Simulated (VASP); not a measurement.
Data:

```xyz
63
Lattice="7.2489 0.0000 0.0000 0.0000 7.2489 0.0000 0.0000 0.0000 7.2489" Properties=species:S:1:pos:R:3 pbc="T T T"
B      3.6215     0.0259     0.0245
B      5.4326     1.8284     0.0123
B      5.4297     0.0166     1.8289
B      0.0106     0.0075     0.0050
B      1.8347     1.8146     0.0232
B      3.6329     3.6268     0.0080
B      5.4400     5.4429     7.2428
B      1.8325     0.0228     1.8144
B      5.4364     3.6308     1.7572
B      3.6320     0.0086     3.6256
B      5.4348     1.7580     3.6307
B      5.4413     7.2440     5.4408
B      0.0047     3.6296     7.2439
B      1.8163     5.4482     0.0034
B      0.0053     1.8159     1.8127
B      1.8259     3.6201     1.8270
B      3.6275     5.4437     1.8124
B      0.0046     7.2455     3.6284
B      1.8215     1.8253     3.6218
B      3.5669     3.6292     3.6306
B      5.4378     5.4408     3.6212
B      1.8154     0.0048     5.4458
B      3.6272     1.8155     5.4422
B      5.4378     3.6252     5.4386
B      0.0043     5.4428     1.8149
B      0.0021     3.6251     3.6206
B      1.8053     5.4431     3.6298
B      0.0047     1.8129     5.4403
B      1.8043     3.6324     5.4407
B      3.6174     5.4432     5.4406
B      0.0016     5.4403     5.4380
N      4.6236     0.8366     0.8300
N      6.3598     2.7199     0.8846
N      6.3577     0.8902     2.7155
N      0.9174     0.9129     0.9084
N      2.6542     2.8097     0.8302
N      4.5344     4.5481     0.8835
N      6.3589     6.3364     0.8880
N      2.6513     0.8342     2.8073
N      6.3501     4.5359     2.7173
N      4.5346     0.8889     4.5436
N      6.3470     2.7241     4.5279
N      6.3610     0.8936     6.3295
N      0.9036     4.5414     0.8893
N      2.7259     6.3517     0.9077
N      0.9089     2.7200     2.7159
N      2.7054     4.5436     2.7161
N      4.5335     6.3440     2.7163
N      0.9024     0.8957     4.5368
N      2.7045     2.7208     4.5408
N      4.5404     4.5299     4.5252
N      6.3476     6.3378     4.5261
N      2.7255     0.9117     6.3472
N      4.5337     2.7204     6.3396
N      6.3479     4.5321     6.3329
N      0.8995     6.3337     2.7215
N      0.9033     4.5318     4.5256
N      2.7110     6.3341     4.5397
N      0.8985     2.7292     6.3276
N      2.7099     4.5462     6.3281
N      4.5467     6.3317     6.3268
N      0.9107     6.3450     6.3400
C      4.6199     2.8017     2.7931
```
Cell charge +1.

The numbers are results of PBE GGA, VASP's PBE PAW potentials (set 64) (plane waves; VASP), not measurements. Numerical set-up: PREC = Normal, LREAL = Auto, ISYM = 0, NELECT = 251.0, 400 eV cut-off, 1×1×1 Γ-centred mesh, Gaussian smearing of 0.050 eV, potentials B N C. Starting moments (MAGMOM): 63*0.0159. The cell's moment is fixed (NUPDOWN = 1).

At this cut-off the stress carries a Pulay error, which pulls relaxed volumes low. The cell is charged, with a uniform compensating background.  The supercell is sampled at Γ alone, which is coarse: total energies, pressure and levels can be off, energies of defects by several tenths of an eV.

Question: Estimate the cell moment, energy per atom (σ→0), pressure.

Answer: 
* **cell moment**: 1.00 μB
* **energy per atom (σ→0)**: -8.699 eV/atom
* **pressure**: -7.75 GPa

Question: Give the moment on each site (PAW-sphere projection).

Answer: 
```
site  moment (μB)
----  -----------
B1           0.00
B2           0.00
B3           0.00
B4           0.00
B5          -0.01
B6           0.00
B7           0.00
B8          -0.01
B9           0.01
B10         -0.01
B11          0.00
B12          0.00
B13          0.00
B14          0.00
B15          0.00
B16         -0.01
B17          0.00
B18          0.00
B19         -0.01
B20          0.00
B21          0.00
B22          0.00
B23          0.00
B24          0.00
B25          0.00
B26          0.00
B27          0.00
B28          0.00
B29          0.00
B30          0.01
B31          0.00
N32          0.06
N33          0.00
N34          0.00
N35          0.01
N36          0.21
N37          0.00
N38          0.00
N39          0.32
N40          0.01
N41          0.00
N42          0.00
N43          0.01
N44          0.02
N45          0.00
N46          0.01
N47          0.00
N48          0.00
N49          0.03
N50          0.00
N51          0.00
N52          0.00
N53          0.00
N54          0.00
N55          0.00
N56          0.03
N57          0.00
N58          0.04
N59          0.02
N60          0.03
N61          0.00
N62          0.00
C63         -0.01
```

Only differences to runs with the same potentials and settings are physical.

The cell is a supercell with a defect, built from BN (zinc blende): C_N-vac_B, charge +1.
